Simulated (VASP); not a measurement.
# NaCuH2 (CuAu-ordered zincblende type (invented)) (P-4m2) in VASP: single point with LDA

Aim: the single point of NaCuH2 (CuAu-ordered zincblende type (invented)) with LDA.

Everything below comes from runs of VASP 6.6.1. Logs are shortened: lines on timing, memory, paths and dates and some standing lists are left out, and cuts for length are marked.

### 1 The cell of the first run

The structure is tetragonal, space group P-4m2 (No. 115). Conventional cell: a = 3.013 Å, b = 3.013 Å, c = 4.556 Å, α = 90.00°, β = 90.00°, γ = 90.00°. Within 2.9 Å of Na (site symmetry -4m2) lie 4 H at 2.16 Å. Cu (site symmetry -4m2) has 4 H at 1.67 Å within 2.2 Å. Within 2.2 Å of H (site symmetry 2mm) lie 2 Cu at 1.67 Å and 2 Na at 2.16 Å.

### 2 Single point, LDA

INCAR

```
PREC = Accurate
ENCUT = 520
EDIFF = 1E-6
ISMEAR = 0
SIGMA = 0.01
LREAL = F
LASPH = T
NELM = 100
ALGO = Normal
ISIF = 2
LWAVE = F
LCHARG = F
NBANDS = 18
```

KPOINTS

```
Automatic mesh
0
Gamma
  12 12 8
```

POSCAR

```
NaCuH2
1.0
    3.0133413705      0.0000000000      0.0000000000
    0.0000000000      3.0133413705      0.0000000000
    0.0000000000      0.0000000000      4.5559063402
Na Cu H
1 1 2
Direct
    0.0000000000      0.0000000000      0.0000000000
    0.5000000000      0.5000000000      0.5000000000
    0.0000000000      0.5000000000      0.3407244456
    0.5000000000      0.0000000000      0.6592755544
```

Potentials or basis: VASP PAW LDA potentials, release 64 (Na_pv, Cu, H).

Started as:

```sh
cat potpaw_LDA.64/Na_pv/POTCAR potpaw_LDA.64/Cu/POTCAR potpaw_LDA.64/H/POTCAR > POTCAR
mpirun -np 1 vasp_std > vasp.out
```

OUTCAR:

```text
PREC = Accurate
   ENCUT = 520
   EDIFF = 1E-6
   ISMEAR = 0
   LREAL = F
   LASPH = T
   NELM = 100
   ISIF = 2

 ion  position               nearest neighbor table
   1  0.000  0.000  0.000-
   2  0.500  0.500  0.500-   3 1.67   4 1.67   4 1.67   3 1.67
   3  0.000  0.500  0.341-   2 1.67   2 1.67
   4  0.500  0.000  0.659-   2 1.67   2 1.67

  LATTYP: Found a simple tetragonal cell.
 ALAT       =     3.0133413705
 C/A-ratio  =     1.5119117883

  Lattice vectors:

 A1 = (   3.0133413705,   0.0000000000,   0.0000000000)
 A2 = (   0.0000000000,   3.0133413705,   0.0000000000)
 A3 = (   0.0000000000,   0.0000000000,   4.5559063402)

Analysis of symmetry for initial positions (statically):
=====================================================================
 Subroutine PRICEL returns:
 Original cell was already a primitive cell.

 Routine SETGRP: Setting up the symmetry group for a
 simple tetragonal supercell.

 Subroutine GETGRP returns: Found  8 space group operations
 (whereof  8 operations were pure point group operations)
 out of a pool of 16 trial point group operations.

The static configuration has the point symmetry D_2d.

Analysis of symmetry for dynamics (positions and initial velocities):
=====================================================================
 Subroutine PRICEL returns:
 Original cell was already a primitive cell.

 Routine SETGRP: Setting up the symmetry group for a
 simple tetragonal supercell.

 Subroutine GETGRP returns: Found  8 space group operations
 (whereof  8 operations were pure point group operations)
 out of a pool of 16 trial point group operations.

The dynamic configuration has the point symmetry D_2d.

 Subroutine INISYM returns: Found  8 space group operations
 (whereof  8 operations are pure point group operations),
 and found     1 'primitive' translations

----------------------------------------------------------------------------------------

                                     Primitive cell

  volume of cell :      41.3687

  direct lattice vectors                    reciprocal lattice vectors
     3.013341371  0.000000000  0.000000000     0.331857522  0.000000000  0.000000000
     0.000000000  3.013341371  0.000000000     0.000000000  0.331857522  0.000000000
     0.000000000  0.000000000  4.555906340     0.000000000  0.000000000  0.219495294

  length of vectors
     3.013341371  3.013341371  4.555906340     0.331857522  0.331857522  0.219495294

  position of ions in fractional coordinates (direct lattice)
     0.000000000  0.000000000  0.000000000
     0.500000000  0.500000000  0.500000000
     0.000000000  0.500000000  0.340724446
     0.500000000  0.000000000  0.659275554

  ion indices of the primitive-cell ions
   primitive index   ion index
                 1           1
                 2           2
                 3           3
                 4           4

----------------------------------------------------------------------------------------

 KPOINTS: Automatic mesh

Automatic generation of k-mesh.
 Grid dimensions read from file:
 generate k-points for:   12   12    8

 Generating k-lattice:

  Cartesian coordinates                     Fractional coordinates (reciprocal lattice)
     0.027654793  0.000000000  0.000000000     0.083333333  0.000000000  0.000000000
     0.000000000  0.027654793  0.000000000     0.000000000  0.083333333  0.000000000
     0.000000000  0.000000000  0.027436912     0.000000000  0.000000000  0.125000000

  Length of vectors
     0.027654793  0.027654793  0.027436912

  Shift w.r.t. Gamma in fractional coordinates (k-lattice)
     0.000000000  0.000000000  0.000000000

 Subroutine IBZKPT returns following result:
 ===========================================

 Found    140 irreducible k-points:

 Following reciprocal coordinates:
            Coordinates               Weight
  0.000000  0.000000  0.000000      1.000000
  0.083333  0.000000  0.000000      4.000000
  0.166667  0.000000  0.000000      4.000000
  0.250000  0.000000  0.000000      4.000000
  0.333333  0.000000  0.000000      4.000000
  0.416667  0.000000  0.000000      4.000000
[... 16 lines left out ...]
  0.333333  0.333333  0.000000      4.000000
  0.416667  0.333333  0.000000      8.000000
 [... further k-points ...]
   k-points           NKPTS =    140   k-points in BZ     NKDIM =    140   number of bands    NBANDS=     18
   number of dos      NEDOS =    301   number of ions     NIONS =      4
   total plane-waves  NPLWV =  20736
   dimension x,y,z NGX =    24 NGY =   24 NGZ =   36
   dimension x,y,z NGXF=    48 NGYF=   48 NGZF=   72
   ions per type =               1   1   2
   NGX,Y,Z   is equivalent  to a cutoff of  13.24, 13.24, 13.14 a.u.
   NGXF,Y,Z  is equivalent  to a cutoff of  26.48, 26.48, 26.27 a.u.
 SYSTEM =  unknown system
   PREC   = accura    normal or accurate (medium, high low for compatibility)
   ISTART =      0    job   : 0-new  1-cont  2-samecut
   ICHARG =      2    charge: 1-file 2-atom 10-const
   ISPIN  =      1    spin polarized calculation?
   LNONCOLLINEAR =      F non collinear calculations
   LSORBIT =      F    spin-orbit coupling
   LASPH  =      T    aspherical Exc in radial PAW
   ENCUT  =  520.0 eV  38.22 Ry    6.18 a.u.   5.60  5.60  8.47*2*pi/ulx,y,z
   NELM   =    100;   NELMIN=  2; NELMDL= -5     # of ELM steps
   EDIFF  = 0.1E-05   stopping-criterion for ELM
   LREAL  =      F    real-space projection
   EDIFFG = 0.1E-04   stopping-criterion for IOM
   NSW    =      0    number of steps for IOM
   IBRION =     -1    ionic relax: 0-MD 1-quasi-New 2-CG
   NFREE  =      0    steps in history (QN), initial steepest desc. (CG)
   ISIF   =      2    stress and relaxation
   ISYM   =      2    0-nonsym 1-usesym 2-fastsym
   POTIM  = 0.5000    time-step for ionic-motion
   TEBEG  =    0.0;   TEEND  =   0.0 temperature during run
   PSTRESS=    0.0 pullay stress
   NELECT =      20.0000    total number of electrons
   NUPDOWN=      -1.0000    fix difference up-down
   EMIN   =  10.00;   EMAX   =-10.00  energy-range for DOS
   EFERMI =   0.00;   METHOD = LEGACY
   ISMEAR =     0;   SIGMA  =   0.01  broadening in eV -4-tet -1-fermi 0-gaus
   EFERMI_NEDOS =   21; number of points for ismear=-14 and -15
   IALGO  =     38    algorithm
   IMIX   =      4    mixing-type and parameters
     AMIX     =   0.40;   BMIX     =  1.00
     AMIX_MAG =   1.60;   BMIX_MAG =  1.00
  volume/ion in A,a.u.               =      10.34        69.79
  Fermi-wavevector in a.u.,A,eV,Ry     =   1.284875  2.428062 22.461923  1.650905
  Thomas-Fermi vector in A             =   2.417043
   LORBIT       =      0    0 simple, 1 ext, 2 COOP (PROOUT), +10 PAW based schemes
   GGA     = CA    functional components
   LHFCALC =     F    Hartree Fock is set to
   AEXX    =    0.0000 exact exchange contribution
   IVDW    =     0    specifies the selected vdW correction
   LEPSILON=     F    determine dielectric tensor
   LRPA    =     F    only Hartree local field effects (RPA)
 non-spin polarized calculation
 Gauss-broadening in eV      SIGMA  =   0.01
  energy-cutoff  :      520.00
  volume of cell :       41.37
 maximum number of plane-waves:      1128
 NGX is ok and might be reduce to    24
   NGX = 11   NGY = 11   NGZ = 17

 number of electron      20.0000000 magnetization

 Free energy of the ion-electron system (eV)
  ---------------------------------------------------
  ext. energy  EPLUGINS =         0.00000000
  ---------------------------------------------------
  free energy    TOTEN  =       -13.25133659 eV

  energy without entropy =      -13.25133659  energy(sigma->0) =      -13.25133659

 E-fermi :   2.6838     XC(G=0):  -9.9990

 val. band max:        2.6278617849   @ k =   0.2500   0.2500   0.0000
 cond. band min:       2.8647375579   @ k =   0.5000   0.0000   0.5000
 fundamental gap:      0.2368757730
 Fermi energy:         2.6837815968

 k-point     1 :       0.0000    0.0000    0.0000
  band No.  band energies     occupation
      1     -21.2292      2.00000
      2     -21.2205      2.00000
      3     -21.2205      2.00000
      4      -5.8999      2.00000
      5      -2.3700      2.00000
      6      -0.4867      2.00000
[... 10 lines left out ...]
     17      17.0706      0.00000
     18      19.1395      0.00000

 k-point     2 :       0.0833    0.0000    0.0000
  band No.  band energies     occupation
      1     -21.2320      2.00000
      2     -21.2273      2.00000
      3     -21.2196      2.00000
      4      -5.7930      2.00000
      5      -2.3583      2.00000
      6      -0.4624      2.00000
[... 10 lines left out ...]
     17      17.1919      0.00000
     18      18.4509      0.00000

 k-point     3 :       0.1667    0.0000    0.0000
  band No.  band energies     occupation
      1     -21.2623      2.00000
      2     -21.2231      2.00000
      3     -21.2170      2.00000
      4      -5.4790      2.00000
      5      -2.3325      2.00000
      6      -0.3995      2.00000
[... 10 lines left out ...]
     17      17.8800      0.00000
     18      19.2515      0.00000

 k-point     4 :       0.2500    0.0000    0.0000
  band No.  band energies     occupation
      1     -21.3035      2.00000
      2     -21.2172      2.00000
      3     -21.2135      2.00000
      4      -4.9825      2.00000
      5      -2.3188      2.00000
      6      -0.3394      2.00000
[... 375 lines left out ...]
      4      -2.5927      2.00000
      5      -2.2715      2.00000
      6      -0.3258      2.00000
[... 10 lines left out ...]
     17      15.3191      0.00000
     18      16.3302      0.00000

 k-point    23 :       0.3333    0.3333    0.0000
  band No.  band energies     occupation
      1     -21.3300      2.00000
      2     -21.3248      2.00000
      3     -21.1945      2.00000
      4      -2.9704      2.00000
      5      -2.0011      2.00000
      6      -0.3268      2.00000
[... 10 lines left out ...]
     17      12.9610      0.00000
     18      15.5293      0.00000

 k-point    24 :       0.4167    0.3333    0.0000
  band No.  band energies     occupation
      1     -21.3557      2.00000
      2     -21.3232      2.00000
      3     -21.1904      2.00000
      4      -2.4699      2.00000
      5      -1.9803      2.00000
      6      -0.4220      2.00000
[... 10 lines left out ...]
     17      13.1262      0.00000
     18      15.1785      0.00000

 [... further k-points ...]

------------------------ aborting loop because EDIFF is reached ----------------------------------------

  FORCE on cell =-STRESS in cart. coord.  units (eV):
  Direction    XX          YY          ZZ          XY          YZ          ZX
  --------------------------------------------------------------------------------------
  -------------------------------------------------------------------------------------
  Total        0.0512479      0.0512479      0.0091553      0.0000000      0.0000000     -0.0000000
  in kB        1.9847918      1.9847918      0.3545795      0.0000000      0.0000000     -0.0000000
  external PRESSURE =       1.4413877 kB  Pullay stress =       0.0000000 kB

 VOLUME and BASIS-vectors are now :
 -----------------------------------------------------------------------------
  energy-cutoff  :      520.00
  volume of cell :       41.37
      direct lattice vectors                 reciprocal lattice vectors
     3.013341371  0.000000000  0.000000000     0.331857522  0.000000000  0.000000000
     0.000000000  3.013341371  0.000000000     0.000000000  0.331857522  0.000000000
     0.000000000  0.000000000  4.555906340     0.000000000  0.000000000  0.219495294

 POSITION                                       TOTAL-FORCE (eV/Angst)
 -----------------------------------------------------------------------------------
      0.00000      0.00000      0.00000        -0.000000      0.000000      0.000000
      1.50667      1.50667      2.27795        -0.000000     -0.000000      0.000000
      0.00000      1.50667      1.55231         0.000000      0.000000     -0.022191
      1.50667      0.00000      3.00360        -0.000000      0.000000      0.022191
 -----------------------------------------------------------------------------------
    total drift:                                0.000000      0.000000     -0.000000

  FREE ENERGIE OF THE ION-ELECTRON SYSTEM (eV)
  ---------------------------------------------------
  free  energy   TOTEN  =       -13.2513365866 eV

  energy  without entropy=      -13.2513365866  energy(sigma->0) =      -13.25133659
```

It took 90 s on 1 thread of Intel Xeon Platinum 8375C at 2.90GHz (Ice Lake), shared host; peak memory 0.22 GiB.

Results:

* Free energy: -13.2513 eV
* Pressure: 0.1 GPa
* Largest force: 0.022 eV/Å
* Band gap on the k mesh: 0.24 eV, indirect (least direct gap 1.56 eV)

Forces on the atoms (eV/Å):
```
Na   0.000  0.000  0.000
Cu   0.000  0.000  0.000
H    0.000  0.000 -0.022
H    0.000  0.000  0.022
```

A k mesh can miss the band edges.
